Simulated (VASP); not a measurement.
Calculation: PBE GGA, VASP's PBE PAW potentials (set 64) (plane waves; VASP).

VASP ran on this input.

INCAR:
```
SYSTEM = Al32O
PREC = Normal
ENCUT = 400
EDIFF = 1E-5
NELM = 100
ALGO = Fast
LREAL = Auto
LASPH = .TRUE.
ISMEAR = 1
SIGMA = 0.1
GGA = PE
LWAVE = .FALSE.
LCHARG = .FALSE.
NELMIN = 4
ISYM = 0
IBRION = 2
ISIF = 2
NSW = 60
EDIFFG = -0.03
```

**POSCAR**
```
Al32O
1.0
  8.0715331279   0.0000000000   0.0000000000
  0.0000000000   8.0715331279   0.0000000000
  0.0000000000   0.0000000000   8.0715331279
Al O
32 1
Direct
  0.5003760000   0.0015420000  -0.0015490000
  0.7500800000   0.2529110000   0.0029360000
  0.7472270000  -0.0021690000   0.2466780000
 -0.0004380000  -0.0034820000  -0.0003200000
  0.2511050000   0.2483590000   0.0013060000
  0.5006730000   0.4964740000   0.0004360000
  0.7482170000   0.7493710000  -0.0016040000
  0.2514310000  -0.0004410000   0.2474580000
  0.5003310000   0.2520760000   0.2485660000
  0.7479400000   0.4991700000   0.2532320000
  0.5035260000   0.0012770000   0.5029840000
  0.7525610000   0.2490960000   0.4969790000
  0.7511360000   0.0004280000   0.7489750000
 -0.0020370000   0.4993080000  -0.0002300000
  0.2482910000   0.7484580000  -0.0003130000
  0.0026710000   0.2506390000   0.2483960000
  0.2483550000   0.4996640000   0.2478180000
  0.4977880000   0.7501040000   0.2469420000
 -0.0001220000  -0.0010210000   0.5015380000
  0.2518280000   0.2514160000   0.5014010000
  0.4990640000   0.5012450000   0.4988140000
  0.7505390000   0.7487100000   0.4995940000
  0.2467520000  -0.0019060000   0.7534930000
  0.4980040000   0.2514180000   0.7511150000
  0.7516590000   0.4998150000   0.7507160000
 -0.0032080000   0.7468340000   0.2477700000
 -0.0025790000   0.4970380000   0.4972540000
  0.2503950000   0.7476880000   0.5033490000
  0.0013450000   0.2503040000   0.7515350000
  0.2482510000   0.5031610000   0.7525130000
  0.5016760000   0.7498540000   0.7525340000
  0.0018130000   0.7511880000   0.7530660000
  0.2509900000   0.4990070000   0.5003910000
```

### KPOINTS
```
Regular mesh
0
Monkhorst Pack
 2 2 2
```

POTCAR, in this order: Al O (PBE.64 set). Program: vasp_std.

What VASP printed:

File OSZICAR:
```
...
DAV:   1    -0.127151547373E+03    0.61225E-03   -0.12059E+01   544   0.125E+01    0.749E-01
RMM:   2    -0.127202642019E+03   -0.51095E-01   -0.61817E-01   598   0.222E+00    0.420E-01
RMM:   3    -0.127201971915E+03    0.67010E-03   -0.55111E-02   626   0.774E-01    0.294E-01
RMM:   4    -0.127200756314E+03    0.12156E-02   -0.13828E-02   633   0.357E-01    0.140E-01
RMM:   5    -0.127200603650E+03    0.15266E-03   -0.24272E-03   604   0.152E-01    0.699E-02
RMM:   6    -0.127200600177E+03    0.34731E-05   -0.60733E-04   615   0.745E-02    0.320E-02
RMM:   7    -0.127200611492E+03   -0.11315E-04   -0.98437E-05   480   0.323E-02    0.167E-02
RMM:   8    -0.127200607672E+03    0.38207E-05   -0.28083E-05   384   0.156E-02
  38 F= -.12720061E+03 E0= -.12718709E+03  d E =-.209993E+00
       N       E                     dE             d eps       ncg     rms          rms(c)
DAV:   1    -0.127267657575E+03   -0.67046E-01   -0.38196E+00   544   0.732E+00    0.510E-01
RMM:   2    -0.127280239994E+03   -0.12582E-01   -0.16834E-01   597   0.125E+00    0.221E-01
RMM:   3    -0.127280390726E+03   -0.15073E-03   -0.17987E-02   621   0.470E-01    0.148E-01
RMM:   4    -0.127280359563E+03    0.31162E-04   -0.34549E-03   642   0.193E-01    0.109E-01
RMM:   5    -0.127280322979E+03    0.36584E-04   -0.61031E-04   603   0.832E-02    0.378E-02
RMM:   6    -0.127280330619E+03   -0.76393E-05   -0.11696E-04   534   0.364E-02    0.199E-02
RMM:   7    -0.127280331352E+03   -0.73365E-06   -0.19353E-05   350   0.159E-02
  39 F= -.12728033E+03 E0= -.12726672E+03  d E =-.797237E-01
       N       E                     dE             d eps       ncg     rms          rms(c)
DAV:   1    -0.127291544792E+03   -0.11214E-01   -0.25079E+00   576   0.593E+00    0.416E-01
RMM:   2    -0.127299737585E+03   -0.81928E-02   -0.11002E-01   594   0.101E+00    0.174E-01
RMM:   3    -0.127299908817E+03   -0.17123E-03   -0.11918E-02   619   0.379E-01    0.120E-01
RMM:   4    -0.127299897427E+03    0.11390E-04   -0.23143E-03   639   0.155E-01    0.892E-02
RMM:   5    -0.127299873165E+03    0.24262E-04   -0.39840E-04   593   0.672E-02    0.300E-02
RMM:   6    -0.127299878413E+03   -0.52487E-05   -0.73395E-05   466   0.293E-02
  40 F= -.12729988E+03 E0= -.12728635E+03  d E =-.992707E-01
       N       E                     dE             d eps       ncg     rms          rms(c)
DAV:   1    -0.127323639134E+03   -0.23766E-01   -0.20326E+00   544   0.528E+00    0.352E-01
RMM:   2    -0.127332566178E+03   -0.89270E-02   -0.10797E-01   610   0.993E-01    0.190E-01
RMM:   3    -0.127332589068E+03   -0.22890E-04   -0.11078E-02   636   0.367E-01    0.132E-01
RMM:   4    -0.127332405318E+03    0.18375E-03   -0.24649E-03   615   0.162E-01    0.692E-02
RMM:   5    -0.127332390526E+03    0.14792E-04   -0.54940E-04   596   0.760E-02    0.276E-02
RMM:   6    -0.127332395184E+03   -0.46583E-05   -0.10665E-04   501   0.333E-02    0.168E-02
RMM:   7    -0.127332396420E+03   -0.12355E-05   -0.17431E-05   342   0.156E-02
  41 F= -.12733240E+03 E0= -.12731851E+03  d E =-.325180E-01
       N       E                     dE             d eps       ncg     rms          rms(c)
DAV:   1    -0.127333336136E+03   -0.94095E-03   -0.14237E-01   632   0.140E+00    0.912E-02
RMM:   2    -0.127333969546E+03   -0.63341E-03   -0.75822E-03   606   0.264E-01    0.510E-02
RMM:   3    -0.127333968175E+03    0.13718E-05   -0.77517E-04   626   0.970E-02    0.359E-02
RMM:   4    -0.127333955211E+03    0.12963E-04   -0.16940E-04   540   0.424E-02    0.198E-02
RMM:   5    -0.127333953613E+03    0.15985E-05   -0.38201E-05   414   0.206E-02
  42 F= -.12733395E+03 E0= -.12731999E+03  d E =-.340752E-01
       N       E                     dE             d eps       ncg     rms          rms(c)
DAV:   1    -0.127344494934E+03   -0.10540E-01   -0.97094E-01   544   0.362E+00    0.270E-01
RMM:   2    -0.127347356729E+03   -0.28618E-02   -0.45398E-02   597   0.644E-01    0.976E-02
RMM:   3    -0.127347453550E+03   -0.96821E-04   -0.49020E-03   616   0.244E-01    0.729E-02
RMM:   4    -0.127347443947E+03    0.96027E-05   -0.98098E-04   633   0.997E-02    0.507E-02
RMM:   5    -0.127347440461E+03    0.34863E-05   -0.16801E-04   586   0.434E-02    0.224E-02
RMM:   6    -0.127347442519E+03   -0.20586E-05   -0.23548E-05   359   0.172E-02
  43 F= -.12734744E+03 E0= -.12733286E+03  d E =-.134889E-01
       N       E                     dE             d eps       ncg     rms          rms(c)
DAV:   1    -0.127348203143E+03   -0.76268E-03   -0.15357E-01   624   0.144E+00    0.108E-01
RMM:   2    -0.127348659003E+03   -0.45586E-03   -0.73079E-03   594   0.257E-01    0.389E-02
RMM:   3    -0.127348675223E+03   -0.16221E-04   -0.79217E-04   617   0.980E-02    0.301E-02
RMM:   4    -0.127348673913E+03    0.13101E-05   -0.15990E-04   589   0.401E-02    0.211E-02
RMM:   5    -0.127348673278E+03    0.63516E-06   -0.26303E-05   385   0.177E-02
  44 F= -.12734867E+03 E0= -.12733394E+03  d E =-.147197E-01
       N       E                     dE             d eps       ncg     rms          rms(c)
DAV:   1    -0.127350739957E+03   -0.20660E-02   -0.48062E-01   544   0.252E+00    0.158E-01
RMM:   2    -0.127352591248E+03   -0.18513E-02   -0.22957E-02   608   0.441E-01    0.684E-02
RMM:   3    -0.127352664127E+03   -0.72879E-04   -0.24633E-03   635   0.169E-01    0.530E-02
RMM:   4    -0.127352643216E+03    0.20911E-04   -0.49527E-04   627   0.710E-02    0.259E-02
RMM:   5    -0.127352644675E+03   -0.14593E-05   -0.97338E-05   487   0.316E-02
  45 F= -.12735264E+03 E0= -.12733782E+03  d E =-.397140E-02
       N       E                     dE             d eps       ncg     rms          rms(c)
DAV:   1    -0.127352654439E+03   -0.11223E-04   -0.52261E-03   640   0.262E-01    0.169E-02
RMM:   2    -0.127352675690E+03   -0.21251E-04   -0.26225E-04   590   0.471E-02    0.101E-02
RMM:   3    -0.127352676976E+03   -0.12860E-05   -0.31080E-05   417   0.188E-02    0.804E-03
RMM:   4    -0.127352676797E+03    0.17889E-06   -0.74745E-06   305   0.845E-03
  46 F= -.12735268E+03 E0= -.12733785E+03  d E =-.400352E-02
       N       E                     dE             d eps       ncg     rms          rms(c)
DAV:   1    -0.127353500991E+03   -0.82402E-03   -0.11929E-01   544   0.127E+00    0.817E-02
RMM:   2    -0.127353954039E+03   -0.45305E-03   -0.57582E-03   600   0.227E-01    0.452E-02
RMM:   3    -0.127353941917E+03    0.12122E-04   -0.57954E-04   630   0.831E-02    0.284E-02
RMM:   4    -0.127353933597E+03    0.83194E-05   -0.12709E-04   527   0.367E-02    0.160E-02
RMM:   5    -0.127353932802E+03    0.79510E-06   -0.28685E-05   402   0.173E-02
  47 F= -.12735393E+03 E0= -.12733911E+03  d E =-.125601E-02
       N       E                     dE             d eps       ncg     rms          rms(c)
DAV:   1    -0.127353956523E+03   -0.22926E-04   -0.88818E-03   616   0.346E-01    0.213E-02
RMM:   2    -0.127353987441E+03   -0.30918E-04   -0.39450E-04   604   0.603E-02    0.117E-02
RMM:   3    -0.127353987517E+03   -0.75194E-07   -0.43538E-05   451   0.229E-02    0.804E-03
RMM:   4    -0.127353987211E+03    0.30609E-06   -0.97974E-06   327   0.101E-02
  48 F= -.12735399E+03 E0= -.12733916E+03  d E =-.131041E-02
       N       E                     dE             d eps       ncg     rms          rms(c)
DAV:   1    -0.127353742228E+03    0.24529E-03   -0.17329E-01   544   0.147E+00    0.771E-02
RMM:   2    -0.127354360828E+03   -0.61860E-03   -0.68224E-03   624   0.233E-01    0.401E-02
RMM:   3    -0.127354368128E+03   -0.73001E-05   -0.63197E-04   637   0.824E-02    0.272E-02
RMM:   4    -0.127354360507E+03    0.76210E-05   -0.13127E-04   510   0.350E-02    0.150E-02
RMM:   5    -0.127354358036E+03    0.24705E-05   -0.28926E-05   394   0.170E-02
  49 F= -.12735436E+03 E0= -.12733954E+03  d E =-.370826E-03
```

OUTCAR:
```
------------------------ aborting loop because EDIFF is reached ----------------------------------------
  FORCE on cell =-STRESS in cart. coord.  units (eV):
  Direction    XX          YY          ZZ          XY          YZ          ZX
  --------------------------------------------------------------------------------------
  Total        5.2256084      5.2180183      5.2094901     -0.0389056      0.0432143      0.0502735
  in kB       15.9213299     15.8982046     15.8722208     -0.1185371      0.1316650      0.1531728
  external PRESSURE =      15.8972518 kB  Pullay stress =       0.0000000 kB
  volume of cell :      525.86
      direct lattice vectors                 reciprocal lattice vectors
     8.071533128  0.000000000  0.000000000     0.123892200  0.000000000  0.000000000
     0.000000000  8.071533128  0.000000000     0.000000000  0.123892200  0.000000000
     0.000000000  0.000000000  8.071533128     0.000000000  0.000000000  0.123892200
 POSITION                                       TOTAL-FORCE (eV/Angst)
 -----------------------------------------------------------------------------------
      3.98675      0.01907      8.05170         0.003321     -0.001342     -0.000936
      6.02870      2.06595      8.04848         0.003334     -0.007323      0.000806
      6.04410      0.00786      1.96654         0.001857     -0.006062      0.004606
      8.01979      0.00798      8.06323        -0.000546     -0.005494      0.001724
      1.97487      2.03390      8.05199        -0.003227      0.002520     -0.004404
      4.01653      4.07453      8.05013        -0.002513      0.003543     -0.003633
      6.04487      6.10296      8.06335        -0.000637     -0.002602      0.000174
      2.00582      0.02119      1.98053        -0.002899     -0.003203      0.000709
      4.01678      2.03497      1.97809        -0.000486     -0.004014      0.004171
      6.03244      4.04745      1.97871        -0.004433      0.000677      0.001686
      4.01447      0.01720      3.99552        -0.000007      0.004578     -0.007401
      6.03133      2.03317      3.99409        -0.005850      0.001980     -0.003242
      6.02962      0.01952      6.00637         0.003212     -0.000271      0.001642
      8.03136      4.04700      8.04914         0.001056      0.000111      0.000729
      2.00524      6.09227      8.05161        -0.002910     -0.005950     -0.000921
      8.03057      2.06461      1.97799         0.002972     -0.003073      0.004917
      1.97702      4.07511      1.97826        -0.003991      0.000888      0.000234
      3.98807      6.08893      1.98130         0.000989      0.001704     -0.001988
      8.02948      0.01761      4.02434         0.004572      0.003006     -0.001193
      1.89605      1.96183      3.92323         0.016965     -0.003823      0.002948
      4.08779      4.14417      3.92212         0.007364     -0.000183     -0.000629
      6.02957      6.09013      4.02333        -0.002276     -0.001428     -0.000941
      1.97408      0.01634      6.03742        -0.002218      0.005402     -0.004660
      4.08381      1.95744      6.10685        -0.010391      0.019436     -0.012950
      6.03062      4.07216      6.03267        -0.003686      0.006498      0.003379
      8.02457      6.10167      1.97036        -0.012352      0.000925     -0.007331
      8.03002      4.07544      3.99494         0.002755     -0.001055     -0.001242
      1.97630      6.09122      3.99593         0.000065     -0.003838     -0.001026
      8.02920      2.03398      6.03670         0.001458     -0.001977     -0.001821
      1.90418      4.14704      6.10831        -0.001152     -0.000620      0.006926
      4.01621      6.08943      6.03527         0.003197      0.001955      0.003229
      8.03136      6.08760      6.00585        -0.000793      0.004024      0.005526
      2.99180      3.05382      5.01254         0.007251     -0.004986      0.010912
 -----------------------------------------------------------------------------------
    total drift:                               -0.027517      0.031255     -0.032525
  FREE ENERGIE OF THE ION-ELECTRON SYSTEM (eV)
  ---------------------------------------------------
  free  energy   TOTEN  =      -127.3543580362 eV

  energy  without entropy=     -127.3098909656  energy(sigma->0) =     -127.33953568

 reached required accuracy - stopping structural energy minimisation
```
(Selected blocks of OUTCAR.)

File CONTCAR:
```
Al32O
   1.00000000000000
     8.0715331279000004    0.0000000000000000    0.0000000000000000
     0.0000000000000000    8.0715331279000004    0.0000000000000000
     0.0000000000000000    0.0000000000000000    8.0715331279000004
  Al              O
    32     1
Direct
     0.4939273414750239    0.0023629527059760    0.9975428935367693
     0.7469091238093201    0.2559553723704422    0.9971443541233439
     0.7488164569203448    0.0009735796734571    0.2436389330649241
     0.9935896929763556    0.0009890201312368    0.9989710134139038
     0.2446707024432482    0.2519839760584835    0.9975781523162670
     0.4976162901196307    0.5048024849463606    0.9973483421822993
     0.7489116468850069    0.7561092839608979    0.9989860130826029
     0.2485056118903509    0.0026249181953691    0.2453726156620014
     0.4976474661824619    0.2521164808751824    0.2450693587298029
     0.7473726444257238    0.5014475971760698    0.2451464118655672
     0.4973615034869756    0.0021304321641787    0.4950143613855772
     0.7472349784150751    0.2518939177017326    0.4948360903585826
     0.7470226322933985    0.0024180887333472    0.7441426307437332
     0.9950229061780348    0.5013918065550390    0.9972259671898507
     0.2484338116206765    0.7547851286899272    0.9975315357489737
     0.9949252881858279    0.2557890527567572    0.2450576985198753
     0.2449369787256382    0.5048741872969799    0.2450913339580190
     0.4940906236839555    0.7543705125315485    0.2454677174992869
     0.9947896630713325    0.0021820520489373    0.4985838375424855
     0.2349053851599386    0.2430557654499247    0.4860569781978061
     0.5064452700815867    0.5134305980076839    0.4859199616641363
     0.7470166776897279    0.7545197878125413    0.4984587528998229
     0.2445733131838893    0.0020242056638018    0.7479893922511128
     0.5059523639133642    0.2425114244386491    0.7565913984849212
     0.7471469429637785    0.5045094155637431    0.7474003486457763
     0.9941821917072670    0.7559497365187056    0.2441119195254906
     0.9948565840335960    0.5049150245189838    0.4949423524663929
     0.2448483501201184    0.7546552426544899    0.4950649461413530
     0.9947548953729727    0.2519939713204175    0.7478999066604568
     0.2359131185811580    0.5137855974055905    0.7567720245820997
     0.4975769278156872    0.7544334486160164    0.7477227423632434
     0.9950223715280063    0.7542061064114880    0.7440785625624980
     0.3706602450605359    0.3783448310460325    0.6210144526310106
```

OUTCAR:
```
 val. band max:        8.2675585947   @ k =  -0.2500  -0.2500   0.2500

 cond. band min:       8.4156763619   @ k =  -0.2500  -0.2500   0.2500


 Fermi energy:         8.2810624347

 k-point     1 :       0.2500    0.2500    0.2500
  band No.  band energies     occupation
      1     -13.2082      2.00000
      2      -2.5402      2.00000
      3      -1.6107      2.00000
      4      -1.6098      2.00000
      5      -1.2128      2.00000
      6      -0.6278      2.00000
      7      -0.5732      2.00000
      8      -0.5722      2.00000
      9       0.2810      2.00000
     10       0.2828      2.00000
     11       0.2880      2.00000
     12       0.9144      2.00000
     13       0.9151      2.00000
     14       1.0381      2.00000
     15       1.6284      2.00000
     16       1.8288      2.00000
     17       1.8331      2.00000
     18       1.8345      2.00000
     19       2.3222      2.00000
     20       2.3225      2.00000
     21       2.4596      2.00000
     22       3.2199      2.00000
     23       3.2681      2.00000
     24       3.2699      2.00000
     25       4.0071      2.00000
     26       4.0079      2.00000
     27       4.1341      2.00000
     28       4.2298      2.00000
     29       4.2306      2.00000
     30       4.5668      2.00000
     31       5.0292      2.00000
     32       5.0310      2.00000
     33       5.0358      2.00000
     34       5.1174      2.00000
     35       5.1181      2.00000
     36       5.4761      2.00000
     37       5.5341      2.00000
     38       5.5349      2.00000
     39       5.9176      2.00000
     40       6.1462      2.00000
     41       6.1474      2.00000
     42       6.8660      2.00000
     43       7.1682      2.00000
     44       7.2021      2.00000
     45       7.2023      2.00000
     46       7.4308      2.00000
     47       7.4323      2.00000
     48       7.4542      2.00000
     49       7.7630      2.00000
     50       8.2394      1.64223
     51       8.2659      1.25259
...
```

At this cut-off the stress carries a Pulay error, which pulls relaxed volumes low.

The cell is a supercell with a defect, built from Al (fcc): one interstitial O, which starts near an octahedral site and relaxes into a tetrahedral one, with the cell held fixed. The system is a metal: the space between the printed band edges comes from the coarse 2 × 2 × 2 mesh and is no real gap. The run is not spin-polarised, so no state with unpaired spins was tried.
